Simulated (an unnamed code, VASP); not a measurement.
# Al5GaP6 in two plane-wave programs, part 2 of 3

Aim: how closely do two programs agree when they are given the same cell, functional and k mesh? The cell is taken from a series of runs on this material, whose earlier steps may have relaxed, scaled, displaced or heated it; both programs get it as it stands.

VASP 6.6.1 and the unnamed code.

So far: Starting point; the unnamed code: single point, PBEsol, spin-orbit coupling, pair 1.

## (3) VASP: single point, PBEsol, spin-orbit coupling, pair 1

Level of this step: PBEsol, spin-orbit coupling; plane waves and PAW (Ga_d, P, Al) (VASP).

The same cell, functional and mesh now go to VASP, with its own data sets.

Lines of VASP's logs that name or quote its potential files are left out.

Contents of INCAR:

```
SYSTEM = Al5GaP6
PREC = Accurate
ENCUT = 500
EDIFF = 1E-06
NELM = 200
ISMEAR = 0
SIGMA = 0.01
LREAL = .FALSE.
ALGO = Normal
GGA = PS
LNONCOLLINEAR = .TRUE.
MAGMOM = 0 0 0 0 0 0 0 0 0 0 0 0 0 0 0 0 0 0 0 0 0 0 0 0 0 0 0 0 0 0 0 0 0 0 0 0
NBANDS = 82
GGA_COMPAT = .FALSE.
LASPH = .TRUE.
LSORBIT = .TRUE.
LORBIT = 11
LWAVE = .FALSE.
LCHARG = .FALSE.
ISIF = 2
EFERMI = MIDGAP
KPAR = 2
```

Contents of POSCAR:

```
Al5GaP6
1.0
    3.8672889791      0.0000000000      0.0000000000
    0.0000000000      3.8672899661      0.0000000000
    0.0000000000      0.0000000000     16.3767280528
Ga P Al
1 6 5
Direct
    0.0000000000      0.0000000000      0.0416550685
    0.5000000000      0.0000000000      0.1246129694
    0.0000000000      0.5000000000      0.2911912225
    0.5000000000      0.0000000000      0.4581693900
    0.0000000000      0.5000000000      0.6251407470
    0.5000000000      0.0000000000      0.7921189145
    0.0000000000      0.5000000000      0.9586971676
    0.5000000000      0.5000000000      0.2077685083
    0.0000000000      0.0000000000      0.3746769998
    0.5000000000      0.5000000000      0.5416550685
    0.0000000000      0.0000000000      0.7086331372
    0.5000000000      0.5000000000      0.8755416288
```

Contents of KPOINTS:

```
Automatic mesh
0
Gamma
6 6 2
0 0 0
```

Potentials, in the order of the species: Ga_d, P and Al (PBE family, release 64).

Launch:

```console
$ mpirun -np 2 vasp_ncl
```

Numbers of over 12 decimals in the logs are rounded to 6 here.

The program printed:

```text
[banner, memory and clock lines left out]
running    2 mpi-ranks, on    1 nodes
 distrk:  each k-point on    1 cores,    2 groups
 distr:  one band on    1 cores,    1 groups

 POSCAR found type information on POSCAR GaP Al
 POSCAR found :  3 types and      12 ions
|                                                                             |
|               ----> ADVICE to this user running VASP <----                  |
|                                                                             |
|     You enforced a specific xc type in the INCAR file but a different       |
|     [... a line on the potential file left out ...]
|     I HOPE YOU KNOW WHAT YOU ARE DOING!                                     |
|                                                                             |

 LDA part: xc-table for (Slater+PW92), standard interpolation
 POSCAR, INCAR and KPOINTS ok, starting setup
 FFT: planning ... GRIDC
 FFT: planning ... GRID_SOFT
 FFT: planning ... GRID
 WAVECAR not read
 entering main loop
       N       E                     dE             d eps       ncg     rms          rms(c)
DAV:   1     0.321273339732E+03    0.32127E+03   -0.21055E+04  3280   0.132E+03
DAV:   2    -0.130542591043E+02   -0.33433E+03   -0.30697E+03  3872   0.276E+02
DAV:   3    -0.636760426224E+02   -0.50622E+02   -0.48859E+02  3812   0.113E+02
DAV:   4    -0.668948014319E+02   -0.32188E+01   -0.31874E+01  4378   0.280E+01
DAV:   5    -0.670014710733E+02   -0.10667E+00   -0.10635E+00  4464   0.495E+00    0.107E+01
DAV:   6    -0.651823929058E+02    0.18191E+01   -0.29744E+00  4560   0.109E+01    0.655E+00
DAV:   7    -0.648953867364E+02    0.28701E+00   -0.17910E+00  4046   0.439E+00    0.233E+00
DAV:   8    -0.648737837252E+02    0.21603E-01   -0.19035E-01  4344   0.295E+00    0.590E-01
DAV:   9    -0.648742504278E+02   -0.46670E-03   -0.11752E-02  4734   0.843E-01    0.286E-01
DAV:  10    -0.648742922912E+02   -0.41863E-04   -0.12910E-03  5006   0.289E-01    0.977E-02
DAV:  11    -0.648744375634E+02   -0.14527E-03   -0.42466E-04  4044   0.152E-01    0.361E-02
DAV:  12    -0.648744719704E+02   -0.34407E-04   -0.57626E-05  4402   0.362E-02    0.184E-02
DAV:  13    -0.648744748961E+02   -0.29258E-05   -0.25460E-06  4086   0.117E-02    0.937E-03
DAV:  14    -0.648744763196E+02   -0.14234E-05   -0.27600E-06  3576   0.868E-03    0.281E-03
DAV:  15    -0.648744763952E+02   -0.75599E-07   -0.18193E-07  2312   0.259E-03
   1 F= -.64874476E+02 E0= -.64874476E+02  d E =0.000000E+00  mag=     0.0000    -0.0000    -0.0000
```

OUTCAR, selected parts (step 3):

```text
ion  position               nearest neighbor table
   1  0.000  0.000  0.042-   2 2.36   2 2.36   7 2.36   7 2.36
   2  0.500  0.000  0.125-   1 2.36   1 2.36   8 2.37   8 2.37
   3  0.000  0.500  0.291-   8 2.37   8 2.37   9 2.37   9 2.37
   4  0.500  0.000  0.458-  10 2.37  10 2.37   9 2.37   9 2.37
   5  0.000  0.500  0.625-  10 2.37  10 2.37  11 2.37  11 2.37
   6  0.500  0.000  0.792-  12 2.37  12 2.37  11 2.37  11 2.37
   7  0.000  0.500  0.959-   1 2.36   1 2.36  12 2.37  12 2.37
   8  0.500  0.500  0.208-   2 2.37   2 2.37   3 2.37   3 2.37
   9  0.000  0.000  0.375-   3 2.37   3 2.37   4 2.37   4 2.37
  10  0.500  0.500  0.542-   5 2.37   5 2.37   4 2.37   4 2.37
  11  0.000  0.000  0.709-   6 2.37   6 2.37   5 2.37   5 2.37
  12  0.500  0.500  0.876-   7 2.37   7 2.37   6 2.37   6 2.37

  LATTYP: Found a simple tetragonal cell.
 ALAT       =     3.8672889791
 C/A-ratio  =     4.2346791619

 Subroutine GETGRP returns: Found  8 space group operations
 (whereof  4 operations were pure point group operations)

The static configuration has the point symmetry C_2v.
 The point group associated with its full space group is D_2d.

 Found     20 irreducible k-points:

   k-points           NKPTS =     20   k-points in BZ     NKDIM =     20   number of bands    NBANDS=     82

   dimension x,y,z NGX =    28 NGY =   28 NGZ =  120
   dimension x,y,z NGXF=    56 NGYF=   56 NGZF=  240

   ENCUT  =  500.0 eV  36.75 Ry    6.06 a.u.   7.05  7.05 29.86*2*pi/ulx,y,z

   NELECT =      58.0000    total number of electrons

 k-points in reciprocal lattice and weights: Automatic mesh
   0.00000000  0.00000000  0.00000000       0.014
   0.16666667  0.00000000  0.00000000       0.056
   0.33333333  0.00000000  0.00000000       0.056
   0.50000000  0.00000000  0.00000000       0.028
   0.16666667  0.16666667  0.00000000       0.056
   0.33333333  0.16666667  0.00000000       0.111
   0.50000000  0.16666667  0.00000000       0.056
   0.33333333  0.33333333  0.00000000       0.056
   0.50000000  0.33333333  0.00000000       0.056
[...]
0.50000000  0.33333333  0.50000000       0.056
   0.50000000  0.50000000  0.50000000       0.014

 average (electrostatic) potential at core
       1 -64.8907       2 -82.8274       3 -82.6357       4 -82.6370       5 -82.6370
       6 -82.6357       7 -82.8274       8 -74.8536       9 -74.9005      10 -74.9001
      11 -74.9005      12 -74.8536

 E-fermi :   5.2415

 k-point     1 :       0.0000    0.0000    0.0000
  band No.  band energies     occupation
    ...
     54       4.4667      1.00000
     55       4.5291      1.00000
     56       4.5291      1.00000
     57       4.5341      1.00000
     58       4.5341      1.00000
     59       5.9489      0.00000
     60       5.9489      0.00000
     61       6.3951      0.00000
     62       6.3951      0.00000
     63       6.6306      0.00000
    ...

 k-point     2 :       0.1667    0.0000    0.0000
  band No.  band energies     occupation
    ...
     54       3.9162      1.00000
     55       4.0287      1.00000
     56       4.0319      1.00000
     57       4.4503      1.00000
     58       4.4509      1.00000
     59       6.4482      0.00000
     60       6.4501      0.00000
     61       6.9992      0.00000
     62       6.9998      0.00000
     63       7.1362      0.00000
    ...

 k-point     3 :       0.3333    0.0000    0.0000
  band No.  band energies     occupation
    ...
     54       3.8580      1.00000
     55       3.8787      1.00000
     56       3.8817      1.00000
     57       4.1674      1.00000
     58       4.1684      1.00000
     59       6.9702      0.00000
     60       6.9722      0.00000
     61       7.2082      0.00000
     62       7.2084      0.00000
     63       7.4170      0.00000
    ...

  Total        0.0305448      0.0305448      0.0186617      0.0000000      0.0000000      0.0000000
  in kB        0.1998053      0.1998054      0.1220733      0.0000000      0.0000000      0.0000000
  external PRESSURE =       0.1738947 kB  Pullay stress =       0.0000000 kB

  energy-cutoff  :      500.00
  volume of cell :      244.93
      direct lattice vectors                 reciprocal lattice vectors
     3.867288979  0.000000000  0.000000000     0.258579073  0.000000000  0.000000000
     0.000000000  3.867289966  0.000000000     0.000000000  0.258579007  0.000000000
     0.000000000  0.000000000 16.376728053     0.000000000  0.000000000  0.061062258

 POSITION                                       TOTAL-FORCE (eV/Angst)
 -----------------------------------------------------------------------------------
      0.00000      0.00000      0.68217         0.000000      0.000000      0.000000
      1.93364      0.00000      2.04075         0.000000      0.000000     -0.012865
      0.00000      1.93364      4.76876         0.000000      0.000000      0.000205
      1.93364      0.00000      7.50332         0.000000      0.000000      0.000057
      0.00000      1.93364     10.23776         0.000000      0.000000     -0.000057
      1.93364      0.00000     12.97232         0.000000      0.000000     -0.000205
      0.00000      1.93364     15.70032         0.000000      0.000000      0.012865
      1.93364      1.93364      3.40257         0.000000      0.000000     -0.000938
      0.00000      0.00000      6.13598         0.000000      0.000000      0.000168
      1.93364      1.93364      8.87054         0.000000      0.000000      0.000000
      0.00000      0.00000     11.60509         0.000000      0.000000     -0.000168
      1.93364      1.93364     14.33851         0.000000      0.000000      0.000938
 -----------------------------------------------------------------------------------
    total drift:                               -0.000000     -0.000000     -0.000005

  FREE ENERGIE OF THE ION-ELECTRON SYSTEM (eV)
  ---------------------------------------------------
  free  energy   TOTEN  =       -64.8744763952 eV

  energy  without entropy=      -64.8744763952  energy(sigma->0) =      -64.87447640

 Spin-Orbit-Coupling matrix elements
 Ion:    1  E_soc:     -0.0117260
 Ion:    2  E_soc:     -0.0008451
 Ion:    3  E_soc:     -0.0007978
 Ion:    4  E_soc:     -0.0007974
 Ion:    5  E_soc:     -0.0007974
 Ion:    6  E_soc:     -0.0007978
 Ion:    7  E_soc:     -0.0008451
 Ion:    8  E_soc:     -0.0001196
 Ion:    9  E_soc:     -0.0001202
 Ion:   10  E_soc:     -0.0001202
 Ion:   11  E_soc:     -0.0001202
 Ion:   12  E_soc:     -0.0001196

 total charge
# of ion       s       p       d       tot
------------------------------------------
    1        0.860   0.843  10.012  11.715
    2        1.012   1.546   0.000   2.558
    3        1.008   1.582   0.000   2.590
    4        1.008   1.582   0.000   2.590
    5        1.008   1.582   0.000   2.590
    6        1.008   1.582   0.000   2.590
    7        1.012   1.546   0.000   2.558
    8        0.396   0.386   0.000   0.782
    9        0.395   0.383   0.000   0.778
   10        0.395   0.383   0.000   0.778
   11        0.395   0.383   0.000   0.778
   12        0.396   0.386   0.000   0.782
--------------------------------------------------
tot          8.892  12.182  10.012  31.087

 magnetization (x)
# of ion       s       p       d       tot
------------------------------------------
    1        0.000   0.000   0.000   0.000
    2        0.000   0.000   0.000   0.000
    3        0.000   0.000   0.000   0.000
    4        0.000   0.000   0.000   0.000
    5        0.000   0.000   0.000   0.000
    6        0.000   0.000   0.000   0.000
    7        0.000   0.000   0.000   0.000
    8        0.000   0.000   0.000   0.000
    9        0.000   0.000   0.000   0.000
   10        0.000   0.000   0.000   0.000
   11        0.000   0.000   0.000   0.000
   12        0.000   0.000   0.000   0.000
--------------------------------------------------
tot          0.000   0.000   0.000   0.000

 magnetization (y)
# of ion       s       p       d       tot
------------------------------------------
    1        0.000   0.000   0.000   0.000
    2        0.000   0.000   0.000   0.000
    3        0.000   0.000   0.000   0.000
    4        0.000   0.000   0.000   0.000
    5        0.000   0.000   0.000   0.000
    6        0.000   0.000   0.000   0.000
    7        0.000   0.000   0.000   0.000
    8        0.000   0.000   0.000   0.000
    9        0.000   0.000   0.000   0.000
   10        0.000   0.000   0.000   0.000
   11        0.000   0.000   0.000   0.000
   12        0.000   0.000   0.000   0.000
--------------------------------------------------
tot          0.000   0.000   0.000   0.000

 magnetization (z)
# of ion       s       p       d       tot
------------------------------------------
    1        0.000   0.000   0.000   0.000
    2        0.000   0.000   0.000   0.000
    3        0.000   0.000   0.000   0.000
    4        0.000   0.000   0.000   0.000
    5        0.000   0.000   0.000   0.000
    6        0.000   0.000   0.000   0.000
    7        0.000   0.000   0.000   0.000
    8        0.000   0.000   0.000   0.000
    9        0.000   0.000   0.000   0.000
   10        0.000   0.000   0.000   0.000
   11        0.000   0.000   0.000   0.000
   12        0.000   0.000   0.000   0.000
--------------------------------------------------
tot          0.000   0.000   0.000   0.000

[... 3 further parts left out ...]
```

The run ends at a pressure of 0.02 GPa, with forces up to 0.013 eV/Å.

## (4) Comparison

Known differences besides the potentials themselves: spin-orbit coupling enters by fully relativistic files in the unnamed code and inside the spheres in VASP; fixed occupations in the unnamed code, narrow Gaussian smearing in VASP; the cutoff is 420 eV in the unnamed code and 500 eV in VASP; the unnamed code makes its cores anew for this functional, VASP keeps those of its PBE data sets. Total energies have different zeros and are not compared.

Compared:

```tsv
quantity	unnamed code	VASP	difference
pressure (GPa)	0.00	0.02	-0.02
gap on the k mesh (eV)	1.416	1.415	+0.001
```

The largest component of a force difference here is 12 meV/Å. A gap on the mesh is an upper bound, since the band edges may lie between its points.

[end of part 2 of 3]

[Lines on the potential files, build, host, timing and source positions are cut from VASP's logs without a mark.]

[Logs are printed without paths, hosts, clocks, repeated set-up lines and the standing remarks that a program may print on its own settings, such as how far it seeks lower states.]

[Hosts, paths, dates, database ids (printed as entryN), source tags and the programs' standing remarks are cut or masked in the printed files.]

[VASP runs that did not converge can be left out without a line of their own.]
